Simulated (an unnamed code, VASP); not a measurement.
# SnSe: VASP beside the unnamed code, part 2 of 2

Wanted: the spread between two codes on one cell, functional and k mesh. The cell is generated by rule, not measured, and may not be a known phase. The cell is taken from a series of runs on this material, whose earlier steps may have relaxed, scaled, displaced or heated it; both programs get it as it stands.

VASP 6.6.1 and the unnamed code.

So far: The starting structure; VASP: zone-centre phonons, PBEsol.

The structure was built from a prototype and need not be the compound's stable phase.

### 3. The unnamed code: zone-centre phonons, PBEsol

Level of this step: the unnamed code beside VASP: Kohn-Sham DFT, plane waves, PBEsol (unnamed code).

The unnamed code runs on its default PAW (the set named soft_2) files.

The same cell, functional, mesh and smearing now go to the unnamed code, which takes its cutoff from its data sets.

input.yaml reads:

```yaml
crystal:
  lattice:
    - [3.8870262864, 0.0, 0.0]
    - [0.0, 1.9671712304, 3.4089771375]
    - [0.0, -1.9671712304, 3.4089771375]
  atoms:
    - { symbol: Sn, position: [0.0, 0.9583384328, 0.9583384328] }
    - { symbol: Se, position: [0.5, 0.2916615672, 0.2916615672] }
kpoints:
  mp_grid: { grid: [10, 12, 12] }
hamiltonian:
  xc: pbesol
scf:
  occupations: { method: methfessel_paxton, width: 0.15 }
output:
  eigenvalues: true
phonons:
  method: dfpt
```

The run is started by

```
$ dft run input.yaml --threads 4 --pin off --max-ram 7168MiB --backend cpu --events-out ev --progress --plain --runs-dir out
```

Numbers of over 12 decimals in the logs are rounded to 6 here.

Log:

```text
zone centre: on kpoints.mp_grid the ground state, and the responses unless they are solved on pairs of k-points, stand on 258 of the mesh's 1440 k-points, reduced under 4 symmetry operations, with k and −k counted as one. Each operation leaves every solved displacement unchanged or reverses it
Engine: dft, aarch64-unknown-linux-gnu
Pseudopotentials: kind: paw
Pseudopotential: Sn, paw, valence charge 14, recommended cutoff 420 eV (normal), Sn.paw
Pseudopotential: Se, paw, valence charge 16, recommended cutoff 420 eV (normal), Se.paw
Functional definition: PBEsol
  exchange = pbesol_x
  correlation = pbesol_c
Crystal: 2 atoms, lattice volume = 52.133 Å³
Basis set: ecut = 420 eV, 1057 PW (Γ), exchange–correlation on 54×54×54 points (8 copies of the dense FFT grid, shifted against one another)
Bands: 19, of which v1, the nominal top of the filled ones, is band 15 counted from 1 (14 counted from 0)
Symmetry: 4 space group operations
k-points: 258 of 1440 (time reversal used)
Non-local potential: Sn, projectors of the file, l = 0: 2, l = 1: 2, l = 2: 2, l = 3: 2
Non-local potential: Se, projectors of the file, l = 0: 2, l = 1: 2, l = 2: 3, l = 3: 1
PAW form: soft (Blöchl's): semilocal exchange-correlation on the pseudo side does not see the compensation charge
PAW frozen core: Sn, regenerated for the run's functional, and the local potential with it (the file was generated under x = pbe(κ = 0.804, μ = 0.219515), c = pbe(β = 0.066725))
PAW frozen core: Se, regenerated for the run's functional, and the local potential with it (the file was generated under x = pbe(κ = 0.804, μ = 0.219515), c = pbe(β = 0.066725))
PAW one-centre angular grid: Sn, 590 points (default); XC on 64 Gauss nodes
PAW one-centre angular grid: Se, 590 points (default); XC on 64 Gauss nodes
Initial density: superposition of atomic densities (neutral atoms: chi_scale 0, normalization atom), corrected by the library's trained network
Initial wavefunctions: pseudopotential atomic-orbital guess
Functional: x = pbesol(κ = 0.804, μ = 0.123457), c = pbesol(β = 0.046)
SCF iter   1: F=—  HF=-11374.610765 eV  |F-HF|=—  |Δ(HF+E_count)|=         —  Δρ=3.56e-3  dr2=9.64e-3  ethr=1.77e-3  ⟨swp⟩=5.3  Hψ=23186  notcnv=0
preconditioner: auto → Kerker (q_TF=auto, 2.488 Å⁻¹)  [metal: Δε(μ)=0.001 eV  Ē_g=17.418 eV  σ=0.150 eV  W_gap=0.01  n_scr=20 (ndim 8)  ℏωp=23.0 eV  f_vac=0.005  D(μ)=0.63/eV (n_scr^D=0)]
SCF iter   2: F=—  HF=-11374.607564 eV  |F-HF|=—  |Δ(HF+E_count)|=   3.20e-3  S|Δr|=    0.00e0  Δρ=1.93e-3  dr2=2.76e-3  ethr=3.21e-5  ⟨swp⟩=2.0  Hψ=7293  notcnv=0
SCF iter   3: F=—  HF=-11374.607210 eV  |F-HF|=—  |Δ(HF+E_count)|=   3.55e-4  S|Δr|=    0.00e0  Δρ=5.58e-4  dr2=2.21e-4  ethr=9.20e-6  ⟨swp⟩=2.8  Hψ=7506  notcnv=0
SCF iter   4: F=—  HF=-11374.607198 eV  |F-HF|=—  |Δ(HF+E_count)|=   1.17e-5  S|Δr|=    0.00e0  Δρ=1.95e-4  dr2=2.38e-5  ethr=7.35e-7  ⟨swp⟩=2.4  Hψ=7451  notcnv=0
SCF iter   5: F=—  HF=-11374.607197 eV  |F-HF|=—  |Δ(HF+E_count)|=   6.52e-7  S|Δr|=    0.00e0  Δρ=6.60e-5  dr2=4.25e-6  ethr=7.92e-8  ⟨swp⟩=2.0  Hψ=8086  notcnv=0
SCF iter   6: F=—  HF=-11374.607198 eV  |F-HF|=—  |Δ(HF+E_count)|=   7.10e-7  S|Δr|=    0.00e0  Δρ=2.32e-5  dr2=4.15e-7  ethr=1.42e-8  ⟨swp⟩=2.0  Hψ=8773  notcnv=0
SCF iter   7: F=—  HF=-11374.607198 eV  |F-HF|=—  |Δ(HF+E_count)|=   2.72e-7  S|Δr|=    0.00e0  Δρ=1.16e-5  dr2=7.05e-8  ethr=1.38e-9  ⟨swp⟩=2.0  Hψ=8775  notcnv=0
SCF iter   8: F=—  HF=-11374.607198 eV  |F-HF|=—  |Δ(HF+E_count)|=   4.35e-8  S|Δr|=    0.00e0  Δρ=2.72e-6  dr2=5.65e-9  ethr=2.35e-10  ⟨swp⟩=2.0  Hψ=8773  notcnv=0
SCF iter   9: F=—  HF=-11374.607198 eV  |F-HF|=—  |Δ(HF+E_count)|=  7.42e-10  S|Δr|=    0.00e0  Δρ=5.49e-7  dr2=2.66e-10  ethr=1.88e-11  ⟨swp⟩=2.8  Hψ=8761  notcnv=0
SCF iter  10: F=—  HF=-11374.607198 eV  |F-HF|=—  |Δ(HF+E_count)|=  2.18e-11  S|Δr|=    0.00e0  Δρ=1.31e-7  dr2=1.50e-11  ethr=1.00e-12  ⟨swp⟩=2.3  Hψ=7251  notcnv=0
SCF iter  11: F=-11374.607198 eV  HF=-11374.607198 eV  |F-HF|=3.64e-12  |Δ(HF+E_count)|=  3.64e-12  S|Δr|=    0.00e0  Δρ=4.27e-8  dr2=1.38e-12  ethr=1.00e-12  ⟨swp⟩=5.4  Hψ=19062  notcnv=0
SCF 1 converged in 11 iterations: F = -11374.607198 eV  dr2 = 1.38e-12
  greatest PAW one-centre occupation: 1.000 electrons in one spin orbital (limit 2), on the Se atom at site 1 (counted from 0), in its partial waves of l = 2
DFPT response loops at Γ: preconditioner auto → Kerker (q_TF=auto, 2.488 Å⁻¹) (partly filled bands, converged f_vac=0.005); β = 1.00, the filter's whole step (`scf.mixing.beta` (0.50) is not read by the response loops under this deck's `scf.mixing.preconditioner`; to damp them name `kerker` or `kerker_dos`, under which they read `scf.mixing.beta`, and type it under 1.00, their step now; both keys bind the ground state too); Broyden in place of MSR1
SCF converged after 11 iterations
Stability not checked: this state was not tested for a lower state beside it, because cold or Methfessel-Paxton smearing, or corrected tetrahedra, fill the levels in a way that the test cannot read (fill_not_monotonic; see scf.lower_state_search)
Free energy (F): -11374.607198 eV
Harris-Foulkes:  -11374.607198 eV  (|F-HF|=3.64e-12)
Internal energy: -11374.607960 eV  (E = F + TS)
E sigma→0 (E₀):  -11374.607388 eV
Entropy (-TS):   0.000763 eV (0.381 meV/atom)
Fermi energy:    9.474949 eV
--- Per-component energies (eV) ---
  E_band       = -462.863935
  E_kinetic    = 304.278090
  E_local      = -3259.195884  (includes V_loc(G=0)·N_el)
  E_nonlocal   = -623.540448
  E_hartree    = 1721.520092
  E_xc         = -483.525724
  E_vxc        = -195.855195  (∫ρ·V_xc dr)
  E_paw        = -5929.634053  (= ΣΔE_a)
  E_vpaw       = -131.590086  (= ΣTr[D̂ρ^β])
  E_aug_tail   = -0.000598  (compensation charges beyond the density's cutoff)
  E_ewald      = -3105.802724
  E_core_change = 1.293290  (= ΣΔE_core)
  E_smearing   = 0.000763  (= −TS)
  E_closure    = 0.000000  (closes the sum)
  Σ components = -11374.607198   (vs F -11374.607198, Δ=0.00e0)
--- Band table (eV; the first three rows and the last of 258) ---
  k-point 0: bands = [... 11 lower, 4.1075, 6.3970, 7.8057, 7.8080, 12.7160, 12.7208, 13.5779, 15.8705]
  k-point 1: bands = [... 11 lower, 3.9471, 6.4658, 7.6877, 7.7757, 12.3735, 12.9110, 13.8515, 15.5544]
  k-point 2: bands = [... 11 lower, 3.5035, 6.6654, 7.3998, 7.7207, 11.7771, 13.3945, 14.4806, 14.8008]
  k-point 257: bands = [... 11 lower, 2.9330, 4.5360, 4.8738, 7.8386, 11.0279, 12.0559, 12.0787, 18.6617]
--- Phonons (Γ-DFPT): 6 representative perturbations + reference, on 258 of 1440 k-points (Σ response iterations 17) ---
  k mesh reduced under 4 symmetry operations, with k and −k counted as one. Each operation leaves every solved displacement unchanged or reverses it
  ASR residual: 1.968e-5 → 0.000e0 eV/Å²; symmetrization residual: 5.769e-6 eV/Å²
  ASR residual per site (eV/Å²): 1.38e-5 1.97e-5
  Γ frequencies (cm⁻¹): -71.12 0.00 0.00 0.00 103.69 103.70
  non-analytic LO–TO correction: not included (Born effective charges unavailable; polar crystals: no LO–TO splitting at Γ)
```

Run time: 39 s. Hardware: 4 threads of Arm Neoverse V2, shared host.

### 4. Differences

Known differences besides the potentials themselves: the data sets hold 30 valence electrons in the unnamed code (on its default PAW (the set named soft_2) files) and 20 in VASP; the cutoff is 420 eV in the unnamed code and 500 eV in VASP; the unnamed code makes its cores anew for this functional, VASP keeps those of its PBE data sets. Total energies have different zeros and are not compared.

Both answers:

| quantity | unnamed code | VASP | difference |
| --- | --- | --- | --- |
| optical mode 1 (imaginary, printed as negative) (cm⁻¹) | -71.1 | -69.2 | -1.9 |
| optical mode 2 (cm⁻¹) | 103.7 | 104.5 | -0.76 % |
| optical mode 3 (cm⁻¹) | 103.7 | 104.6 | -0.90 % |

Modes are paired by rising frequency, not by their patterns, so a pair may set unlike modes beside each other; they are those without the splitting of longitudinal modes.

### 5. Results

| Quantity | Value |
| --- | --- |
| r.m.s. difference of the optical zone-centre modes, each program's sorted by frequency (zone-centre phonons, PBEsol) | 1.3 cm⁻¹ |
| difference in optical mode 3 (zone-centre phonons, PBEsol) | -0.9 % |

In words: The r.m.s. difference of the optical zone-centre modes, each program's sorted by frequency is 1.3 cm⁻¹ (zone-centre phonons, PBEsol). The data sets hold unlike numbers of valence electrons (30 in the unnamed code and 20 in VASP), so part of the differences may come from the potentials. Among the rows given in per cent, the largest difference of the zone-centre phonons, PBEsol pair is in optical mode 3, -0.9 %. How closely two codes agree says nothing of how well the functional describes the real material.

[Lines on the potential files, build, host, timing and source positions are cut from VASP's logs without a mark.]

[Logs are printed without paths, hosts, clocks, repeated set-up lines and the standing remarks that a program may print on its own settings, such as how far it seeks lower states.]

[Hosts, paths, dates, database ids (printed as entryN), source tags and the programs' standing remarks are cut or masked in the printed files.]

[VASP runs that did not converge can be left out without a line of their own.]
